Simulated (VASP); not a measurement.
```
CELL_PARAMETERS angstrom
      4.15261     0.00000     0.00000
      0.00000     4.15261     0.00000
      0.00000     0.00000     4.15261
ATOMIC_POSITIONS crystal
  La 0.99807 0.99790 0.00376
  B  0.79995 0.50165 0.50041
  B  0.19945 0.50018 0.49502
  B  0.49983 0.79580 0.50063
  B  0.50505 0.19858 0.50001
  B  0.49532 0.50294 0.80185
  B  0.50234 0.50294 0.19831
```

Method: PBE GGA, VASP's PBE PAW potentials (set 64) (plane waves; VASP). Numerical set-up: 400 eV cut-off, 6×6×6 Γ-centred mesh, Fermi-Dirac smearing of 0.050 eV, potentials La B.

### Question
What does the run give for the energy per atom (σ→0), largest force, band gap (on the k-mesh) with the smallest direct gap where there is one?

### Answer

The band gap (on the k-mesh) is none (metal, semimetal or under 0.01 eV) and the energy per atom (σ→0) comes out as -7002 meV/atom. The largest force is 0.722 eV/Å.

Only differences to runs with the same potentials and settings are physical.

The structure comes from a computed database's LaB6 entry; how it stands against other phases isn't given here. The cell was not relaxed at this level, atoms are displaced from their ideal sites. The electron count is odd and the run is not spin-polarised, which forces a metal.
